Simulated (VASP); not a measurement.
# NbTe2 under strain, part 3 of 4

Aim: follow the pressure of NbTe2 through compression, expansion and shear. All runs use LDA. Left out of this account: 1 further run (fields: a reference on another mesh). The start is a computed cell from the Materials Project.

VASP 6.6.1; LDA; plane waves and PAW (Nb_sv, Te).

Still holding for the runs below: This run has no spin polarisation. Its electron count is odd, so without a moment it is a metal by construction. The k-mesh is coarse for a metal. Spin-orbit coupling is off here; with elements this heavy it splits and shifts levels by tenths of an eV or more.

So far, pressure (GPa): step 2 (bands, cell as listed) -5.15; step 3 (cell volume +4.0 %) -7.49; step 4 (cell volume +8.0 %) -9.34.

### Step 5. Bands, sheared, principal strains -2.4, -0.0, +2.5 %

The cell is sheared at fixed volume, which lowers its symmetry.

INCAR reads:

```
SYSTEM = NbTe2
PREC = Accurate
ENCUT = 400
EDIFF = 1E-06
NELM = 100
ISMEAR = -1
SIGMA = 0.05
LREAL = .FALSE.
ALGO = Normal
GGA = CA
NBANDS = 25
LASPH = .TRUE.
LORBIT = 11
LWAVE = .FALSE.
LCHARG = .FALSE.
KPAR = 4
```

POSCAR reads:

```
NbTe2
1.0
    3.7190700000     -0.0447140000     -0.0686430000
   -1.8982590000      3.2116640000      0.0227260000
   -0.1318860000     -0.0257260000      7.2278820000
Nb Te
1 2
Direct
    0.0000000000      0.0000000000      0.0000000000
    0.6666666700      0.3333333300      0.7456322300
    0.3333333300      0.6666666700      0.2543677700
```

KPOINTS reads:

```
Automatic mesh
0
Gamma
9 9 4
0 0 0
```

KPOINTS_OPT reads:

```
Line mode
16
Line-mode
Reciprocal
  0.00000000   0.00000000  -0.50000000 X
  0.00000000   0.00000000   0.00000000 GAMMA

  0.00000000   0.00000000   0.00000000 GAMMA
  0.00000000   0.50000000   0.00000000 Y

  0.00000000   0.50000000  -0.50000000 L
  0.00000000   0.00000000   0.00000000 GAMMA

  0.00000000   0.00000000   0.00000000 GAMMA
  0.50000000  -0.50000000   0.00000000 Z

  0.50000000  -0.50000000  -0.50000000 N
  0.00000000   0.00000000   0.00000000 GAMMA

  0.00000000   0.00000000   0.00000000 GAMMA
  0.50000000   0.00000000   0.00000000 M

  0.50000000   0.00000000  -0.50000000 R
  0.00000000   0.00000000   0.00000000 GAMMA
```

The projector-augmented-wave data sets are Nb_sv and Te (LDA family, release 64).

On the command line:

```
$ mpirun -np 4 vasp_std
```

Log:

```text
[... set-up lines as in an earlier step ...]
 entering main loop
       N       E                     dE             d eps       ncg     rms          rms(c)
DAV:   1     0.144575978974E+03    0.14458E+03   -0.94258E+03  8414   0.711E+02
DAV:   2    -0.118139495140E+02   -0.15639E+03   -0.15068E+03 11158   0.242E+02
DAV:   3    -0.205180610208E+02   -0.87041E+01   -0.85676E+01 12448   0.471E+01
DAV:   4    -0.209234350718E+02   -0.40537E+00   -0.40407E+00 11704   0.105E+01
DAV:   5    -0.209327879460E+02   -0.93529E-02   -0.93506E-02 12068   0.157E+00    0.980E+00
DAV:   6    -0.203498664785E+02    0.58292E+00   -0.55951E+00 12193   0.112E+01    0.621E+00
DAV:   7    -0.200957880782E+02    0.25408E+00   -0.18377E+00 11434   0.588E+00    0.299E+00
DAV:   8    -0.200418615508E+02    0.53927E-01   -0.16916E-01 13241   0.244E+00    0.561E-01
DAV:   9    -0.200408796998E+02    0.98185E-03   -0.88426E-03  9907   0.539E-01    0.346E-01
DAV:  10    -0.200406957118E+02    0.18399E-03   -0.76945E-04 13318   0.204E-01    0.123E-01
DAV:  11    -0.200406651438E+02    0.30568E-04   -0.11574E-04 11411   0.751E-02    0.390E-02
DAV:  12    -0.200406666233E+02   -0.14795E-05   -0.19288E-05 11006   0.209E-02    0.149E-02
DAV:  13    -0.200406666090E+02    0.14294E-07   -0.10234E-06  6732   0.564E-03
   1 F= -.20040667E+02 E0= -.20031134E+02  d E =-.190646E-01
 Start KPOINTS_OPT (optional k-point list driver)
k-point batch [1-112\112]
       N       E                     dE             ncg
DAV:   1    -0.218136093207E+04   -0.39165E+05     5840
DAV:   2    -0.198740697989E+05   -0.17693E+05     7651
DAV:   3    -0.209655031624E+05   -0.10914E+04     8872
DAV:   4    -0.210037413779E+05   -0.38238E+02     8008
DAV:   5    -0.210049852120E+05   -0.12438E+01     8518
DAV:   6    -0.210050084186E+05   -0.23207E-01     8023
DAV:   7    -0.210050089319E+05   -0.51327E-03     8261
DAV:   8    -0.210050089417E+05   -0.98004E-05     6462
DAV:   9    -0.210050089423E+05   -0.58115E-06     5460
```

Elapsed: 42 s, on 4 MPI ranks of Intel Xeon Platinum 8488C (Sapphire Rapids), shared host; peak memory 1.7 GiB.

From OUTCAR (step 5):

```text
   k-points           NKPTS =    163   k-points in BZ     NKDIM =    163   number of bands    NBANDS=     25

   ENCUT  =  400.0 eV  29.40 Ry    5.42 a.u.   6.07  6.08 11.79*2*pi/ulx,y,z

   NELECT =      25.0000    total number of electrons

 E-fermi :   6.8996

 k-point     1 :       0.0000    0.0000    0.0000
  band No.  band energies     occupation
    ...
      8       4.6811      2.00000
      9       4.9312      2.00000
     10       6.1491      2.00000
     11       6.3773      1.99994
     12       6.8045      1.74014
     13       7.0457      0.10211
     14       7.8088      0.00000
     15       8.0316      0.00000
     16      10.3350      0.00000
     17      10.4528      0.00000
    ...

  Total       -3.0865597     -2.5178521     -2.7773417      0.1451874      0.3067086      0.9103637
  in kB      -57.7111283    -47.0776843    -51.9295063      2.7146494      5.7347009     17.0215767
  external PRESSURE =     -52.2394396 kB  Pullay stress =       0.0000000 kB

 POSITION                                       TOTAL-FORCE (eV/Angst)
 -----------------------------------------------------------------------------------
      0.00000      0.00000      0.00000        -0.000000     -0.000000      0.000000
      1.74829      1.02156      5.35116        -0.227416     -0.080644      0.404306
     -0.05936      2.11966      1.83081         0.227416      0.080644     -0.404306
 -----------------------------------------------------------------------------------
    total drift:                                0.000000      0.000000      0.000000

  FREE ENERGIE OF THE ION-ELECTRON SYSTEM (eV)
  ---------------------------------------------------
  free  energy   TOTEN  =       -20.0406666090 eV

  energy  without entropy=      -20.0216019699  energy(sigma->0) =      -20.03113429

[... 1 part as in an earlier step ...]

[... 14 further parts left out ...]
```

The path and its labels are those of the sheared lattice, so a letter need not mean the same point as in the unstrained cell.

This step gave:

* irreducible k-points: 163
* symmetry operations: 2
* free energy (TOTEN): -20.04 eV
* energy at zero smearing: -20.03 eV
* Fermi energy: 6.900 eV
* pressure: -5.224 GPa

The electronic bands at the labelled points (eV, zero at the Fermi level; # counts the bands kept):

| point | #4 | #5 | #6 | #7 | #8 | #9 | #10 | #11 |
| --- | --- | --- | --- | --- | --- | --- | --- | --- |
| X | -1.95 | -0.10 | 0.14 | 0.37 | 0.75 | 1.03 | 3.64 | 3.83 |
| 0.47 of the way | -1.96 | -0.10 | 0.13 | 0.19 | 0.82 | 1.07 | 3.55 | 3.71 |
| Γ | -0.75 | -0.52 | -0.10 | 0.15 | 0.91 | 1.13 | 3.44 | 3.55 |
| 0.53 of the way | -2.07 | -1.22 | -0.89 | -0.60 | 0.93 | 1.33 | 3.18 | 3.41 |
| Y | -2.46 | -2.38 | -0.88 | -0.80 | 1.36 | 1.84 | 2.89 | 3.62 |
| jump to L | -2.49 | -1.51 | -1.14 | -0.63 | 1.36 | 1.91 | 3.10 | 3.62 |
| 0.47 of the way | -2.06 | -1.81 | -0.91 | -0.39 | 0.92 | 1.36 | 3.12 | 3.37 |
| Γ | -0.75 | -0.52 | -0.10 | 0.15 | 0.91 | 1.13 | 3.44 | 3.55 |
| 0.47 of the way | -1.85 | -1.03 | -0.68 | -0.61 | 0.84 | 1.50 | 2.97 | 3.41 |
| Z | -2.57 | -2.16 | -0.85 | -0.61 | 1.36 | 1.80 | 2.83 | 3.70 |
| jump to N | -2.26 | -1.66 | -1.21 | -0.36 | 1.36 | 1.84 | 3.23 | 3.70 |
| 0.47 of the way | -1.88 | -1.84 | -0.73 | -0.46 | 0.93 | 1.50 | 3.11 | 3.42 |
| Γ | -0.75 | -0.52 | -0.10 | 0.15 | 0.91 | 1.13 | 3.44 | 3.55 |
| 0.47 of the way | -2.16 | -0.89 | -0.82 | -0.51 | 0.84 | 1.25 | 2.95 | 3.47 |
| M | -2.51 | -2.41 | -0.93 | -0.71 | 1.40 | 1.76 | 2.84 | 3.69 |
| jump to R | -2.61 | -1.29 | -1.07 | -0.67 | 1.40 | 1.93 | 3.16 | 3.46 |
| 0.47 of the way | -2.25 | -1.20 | -0.78 | -0.49 | 1.36 | 1.44 | 2.35 | 3.20 |
| Γ | -0.75 | -0.52 | -0.10 | 0.15 | 0.91 | 1.13 | 3.44 | 3.55 |

Of the projections kept (Nb, Te), the largest for each band there; the rest of the weight can lie on other orbitals:

| point | #4 | #5 | #6 | #7 | #8 | #9 | #10 | #11 |
| --- | --- | --- | --- | --- | --- | --- | --- | --- |
| X | Nb 0.65 | Nb 0.95 | Nb 0.95 | Nb 0.78 | Te 0.98 | Te 0.99 | Te 0.60 | Te 0.58 |
| Γ | Te 0.97 | Nb 0.88 | Nb 0.95 | Nb 0.96 | Te 0.98 | Te 0.99 | Te 0.59 | Te 0.58 |
| Y | Te 0.92 | Nb 0.52 | Te 0.96 | Nb 0.76 | Nb 0.99 | Nb 0.93 | Nb 0.82 | Nb 0.58 |
| L | Nb 0.50 | Te 0.93 | Nb 0.85 | Te 0.95 | Nb 0.99 | Nb 0.94 | Nb 0.62 | Te 0.84 |
| Γ | Te 0.97 | Nb 0.88 | Nb 0.95 | Nb 0.96 | Te 0.98 | Te 0.99 | Te 0.59 | Te 0.58 |
| Z | Te 0.92 | Nb 0.54 | Nb 0.77 | Te 0.96 | Nb 1.00 | Nb 0.94 | Nb 0.81 | Nb 0.57 |

Force by atom:

| atom | x (eV/Å) | y (eV/Å) | z (eV/Å) | size |
| --- | --- | --- | --- | --- |
| Nb1 | 0.000 | 0.000 | 0.000 | 0.000 |
| Te2 | -0.227 | -0.081 | 0.404 | 0.471 |
| Te3 | 0.227 | 0.081 | -0.404 | 0.471 |

 The pressure is -5.22 GPa, and the symmetry operations fall from 12 to 2.

### Step 6. Bands, volume times 0.96

The cell is compressed evenly, with fractional positions held.

INCAR is that of step 5.

POSCAR reads:

```
NbTe2
1.0
    3.6701813738      0.0000000000      0.0000000000
   -1.8350906869      3.1784703062      0.0000000000
    0.0000000000      0.0000000000      7.0516564300
Nb Te
1 2
Direct
    0.0000000000      0.0000000000      0.0000000000
    0.6666666700      0.3333333300      0.7456322300
    0.3333333300      0.6666666700      0.2543677700
```

KPOINTS is that of step 5.

KPOINTS_OPT reads:

```
Line mode
16
Line-mode
Reciprocal
  0.00000000   0.00000000   0.00000000 GAMMA
  0.50000000   0.00000000   0.00000000 M

  0.50000000   0.00000000   0.00000000 M
  0.33333333   0.33333333   0.00000000 K

  0.33333333   0.33333333   0.00000000 K
  0.00000000   0.00000000   0.00000000 GAMMA

  0.00000000   0.00000000   0.00000000 GAMMA
  0.00000000   0.00000000   0.50000000 A

  0.00000000   0.00000000   0.50000000 A
  0.50000000   0.00000000   0.50000000 L

  0.50000000   0.00000000   0.50000000 L
  0.33333333   0.33333333   0.50000000 H

  0.33333333   0.33333333   0.50000000 H
  0.00000000   0.00000000   0.50000000 A

  0.50000000   0.00000000   0.50000000 L
  0.50000000   0.00000000   0.00000000 M

  0.33333333   0.33333333   0.00000000 K
  0.33333333   0.33333333   0.50000000 H
```

On the command line:

```
$ mpirun -np 4 vasp_std
```

Log:

```text
[... set-up lines as in an earlier step ...]
 entering main loop
       N       E                     dE             d eps       ncg     rms          rms(c)
DAV:   1     0.145885795328E+03    0.14589E+03   -0.93670E+03  2214   0.713E+02
DAV:   2    -0.119352669790E+02   -0.15782E+03   -0.15209E+03  3028   0.245E+02
DAV:   3    -0.205329397552E+02   -0.85977E+01   -0.84713E+01  3259   0.469E+01
DAV:   4    -0.209247388621E+02   -0.39180E+00   -0.39029E+00  3147   0.101E+01
DAV:   5    -0.209369393698E+02   -0.12201E-01   -0.12197E-01  3218   0.173E+00    0.102E+01
DAV:   6    -0.203768219308E+02    0.56012E+00   -0.43088E+00  3308   0.104E+01    0.608E+00
DAV:   7    -0.201865194671E+02    0.19030E+00   -0.14413E+00  3018   0.537E+00    0.295E+00
DAV:   8    -0.201357351126E+02    0.50784E-01   -0.16424E-01  3505   0.241E+00    0.582E-01
DAV:   9    -0.201350421365E+02    0.69298E-03   -0.88356E-03  2607   0.541E-01    0.322E-01
DAV:  10    -0.201349252094E+02    0.11693E-03   -0.82075E-04  3564   0.217E-01    0.906E-02
DAV:  11    -0.201348975745E+02    0.27635E-04   -0.97786E-05  3035   0.649E-02    0.335E-02
DAV:  12    -0.201348987511E+02   -0.11766E-05   -0.13806E-05  2827   0.175E-02    0.121E-02
DAV:  13    -0.201348987272E+02    0.23838E-07   -0.78787E-07  1769   0.458E-03
   1 F= -.20134899E+02 E0= -.20125968E+02  d E =-.178620E-01
 Start KPOINTS_OPT (optional k-point list driver)
k-point batch [1-43\144]
       N       E                     dE             ncg
DAV:   1    -0.167306118196E+04   -0.25623E+05     2294
DAV:   2    -0.809018699234E+04   -0.64171E+04     2919
DAV:   3    -0.846167681252E+04   -0.37149E+03     3321
DAV:   4    -0.847807254517E+04   -0.16396E+02     3091
DAV:   5    -0.847846929727E+04   -0.39675E+00     3090
DAV:   6    -0.847847913379E+04   -0.98365E-02     3186
DAV:   7    -0.847847928572E+04   -0.15193E-03     2988
DAV:   8    -0.847847929000E+04   -0.42834E-05     2359
DAV:   9    -0.847847929025E+04   -0.24447E-06     2056
[...]
k-point batch [130-144\144]
       N       E                     dE             ncg
DAV:   1     0.154043417905E+05   -0.12843E+05      838
DAV:   2     0.133851092182E+05   -0.20192E+04     1038
DAV:   3     0.132760211310E+05   -0.10909E+03     1076
DAV:   4     0.132687204925E+05   -0.73006E+01     1130
DAV:   5     0.132685960774E+05   -0.12442E+00     1052
DAV:   6     0.132685921571E+05   -0.39203E-02     1131
DAV:   7     0.132685921185E+05   -0.38594E-04     1043
DAV:   8     0.132685921175E+05   -0.99243E-06      858
```

It took 31 s on 4 MPI ranks; peak memory 0.82 GiB.

Parts of OUTCAR (step 6):

```text
   ENCUT  =  400.0 eV  29.40 Ry    5.42 a.u.   5.99  5.99 11.50*2*pi/ulx,y,z

   NELECT =      25.0000    total number of electrons

 E-fermi :   7.4021

 k-point     1 :       0.0000    0.0000    0.0000
  band No.  band energies     occupation
    ...
      9       5.1238      2.00000
     10       6.7775      1.99999
     11       6.8663      1.99996
     12       7.3712      1.29967
     13       7.3712      1.29967
     14       8.4550      0.00000
     15       8.4550      0.00000
     16      11.0820      0.00000
     17      11.0820      0.00000
     18      12.7199      0.00000
    ...

  Total       -1.3869535     -1.3869535     -0.5944297      0.0000000     -0.0000000      0.0000000
  in kB      -27.0131757    -27.0131757    -11.5774859      0.0000000     -0.0000000      0.0000000
  external PRESSURE =     -21.8679458 kB  Pullay stress =       0.0000000 kB

 POSITION                                       TOTAL-FORCE (eV/Angst)
 -----------------------------------------------------------------------------------
      0.00000      0.00000      0.00000        -0.000000      0.000000      0.000000
      1.83509      1.05949      5.25794         0.000000     -0.000000     -0.176555
     -0.00000      2.11898      1.79371         0.000000      0.000000      0.176555
 -----------------------------------------------------------------------------------
    total drift:                                0.000000      0.000000      0.000000

  FREE ENERGIE OF THE ION-ELECTRON SYSTEM (eV)
  ---------------------------------------------------
  free  energy   TOTEN  =       -20.1348987272 eV

  energy  without entropy=      -20.1170367254  energy(sigma->0) =      -20.12596773

[... 3 parts as in an earlier step ...]

[... 13 further parts left out ...]
```

This step gave:

```yaml
irreducible_k_points: 43
symmetry_operations: 12
free_energy_toten: -20.13 eV
energy_at_zero_smearing: -20.13 eV
fermi_energy: 7.402 eV
pressure: -2.187 GPa
```

Electronic bands along the path, in eV, zero at the Fermi level; # counts the bands kept:

| point | #3 | #4 | #5 | #6 | #7 | #8 | #9 | #10 |
| --- | --- | --- | --- | --- | --- | --- | --- | --- |
| Γ | -2.28 | -0.62 | -0.54 | -0.03 | -0.03 | 1.05 | 1.05 | 3.68 |
| 0.53 of the way | -3.23 | -2.20 | -1.21 | -0.92 | -0.62 | 0.98 | 1.40 | 3.36 |
| M | -3.27 | -2.59 | -2.50 | -0.88 | -0.79 | 1.41 | 1.85 | 2.90 |
| 0.47 of the way | -3.12 | -2.93 | -2.59 | -2.32 | 0.33 | 1.46 | 1.70 | 2.76 |
| K | -4.30 | -2.76 | -2.73 | -2.73 | 1.09 | 1.38 | 1.38 | 2.64 |
| 0.47 of the way | -3.56 | -2.33 | -2.32 | -1.19 | -0.07 | 1.16 | 1.47 | 2.43 |
| Γ | -2.28 | -0.62 | -0.54 | -0.03 | -0.03 | 1.05 | 1.05 | 3.68 |
| 0.47 of the way | -2.27 | -1.88 | -0.03 | -0.03 | 0.22 | 0.98 | 0.98 | 3.81 |
| A | -2.25 | -2.25 | -0.04 | -0.04 | 0.48 | 0.90 | 0.90 | 3.97 |
| 0.47 of the way | -2.78 | -2.19 | -1.83 | -0.85 | -0.27 | 1.53 | 1.55 | 2.41 |
| L | -3.35 | -2.61 | -1.46 | -1.22 | -0.59 | 1.41 | 1.94 | 3.33 |
| 0.47 of the way | -3.25 | -2.95 | -2.31 | -1.79 | -0.15 | 1.35 | 1.69 | 2.68 |
| H | -4.25 | -3.26 | -2.56 | -2.56 | 0.76 | 0.76 | 1.10 | 3.62 |
| 0.53 of the way | -3.14 | -2.20 | -2.00 | -1.44 | 0.23 | 0.82 | 1.91 | 2.44 |
| A | -2.25 | -2.25 | -0.04 | -0.04 | 0.48 | 0.90 | 0.90 | 3.97 |
| jump to L | -3.35 | -2.61 | -1.46 | -1.22 | -0.59 | 1.41 | 1.94 | 3.33 |
| 0.53 of the way | -3.29 | -2.56 | -2.17 | -0.88 | -0.75 | 1.41 | 1.90 | 3.11 |
| M | -3.27 | -2.59 | -2.50 | -0.88 | -0.79 | 1.41 | 1.85 | 2.90 |
| jump to K | -4.30 | -2.76 | -2.73 | -2.73 | 1.09 | 1.38 | 1.38 | 2.64 |
| 0.53 of the way | -4.33 | -3.02 | -2.64 | -2.64 | 0.99 | 0.99 | 1.10 | 3.19 |
| H | -4.25 | -3.26 | -2.56 | -2.56 | 0.76 | 0.76 | 1.10 | 3.62 |

Of the projections kept (Nb, Te), the largest for each band there; the rest of the weight can lie on other orbitals:

| point | #3 | #4 | #5 | #6 | #7 | #8 | #9 | #10 |
| --- | --- | --- | --- | --- | --- | --- | --- | --- |
| Γ | Nb 0.63 | Te 0.97 | Nb 0.88 | Nb 0.95 | Nb 0.95 | Te 0.98 | Te 0.98 | Te 0.59 |
| M | Te 0.51 | Te 0.92 | Nb 0.53 | Te 0.95 | Nb 0.74 | Nb 1.00 | Nb 0.93 | Nb 0.81 |
| K | Te 0.68 | Te 0.92 | Te 0.67 | Te 0.67 | Nb 0.95 | Nb 0.78 | Nb 0.78 | Nb 0.80 |
| Γ | Nb 0.63 | Te 0.97 | Nb 0.88 | Nb 0.95 | Nb 0.95 | Te 0.98 | Te 0.98 | Te 0.59 |
| A | Nb 0.64 | Nb 0.64 | Nb 0.95 | Nb 0.95 | Nb 0.76 | Te 0.99 | Te 0.99 | Te 0.59 |
| L | Te 0.57 | Nb 0.51 | Te 0.93 | Nb 0.83 | Te 0.95 | Nb 1.00 | Nb 0.95 | Nb 0.61 |

Force by atom:

| atom | x (eV/Å) | y (eV/Å) | z (eV/Å) | size |
| --- | --- | --- | --- | --- |
| Nb1 | 0.000 | 0.000 | 0.000 | 0.000 |
| Te2 | 0.000 | 0.000 | -0.177 | 0.177 |
| Te3 | 0.000 | 0.000 | 0.177 | 0.177 |

 The pressure is -2.19 GPa.

Between step 2 and this run (cell volume -4.0 %) the value for the pressure moves from -5.15 GPa to -2.19 GPa.

(Continued in part 4 of 4.)

[Lines on the potential files, build, host, timing and source positions are cut from VASP's logs without a mark.]

[Logs are printed without paths, hosts, clocks, repeated set-up lines and the standing remarks that a program may print on its own settings, such as how far it seeks lower states.]

[Hosts, paths, dates, database ids (printed as entryN), source tags and the programs' standing remarks are cut or masked in the printed files.]

[A measured line is paired with the nearest computed mode of its activity, which favours agreement.]

[In band tables of VASP the shares of atoms and orbitals are scaled to a sum of 1 inside the atoms' spheres.]
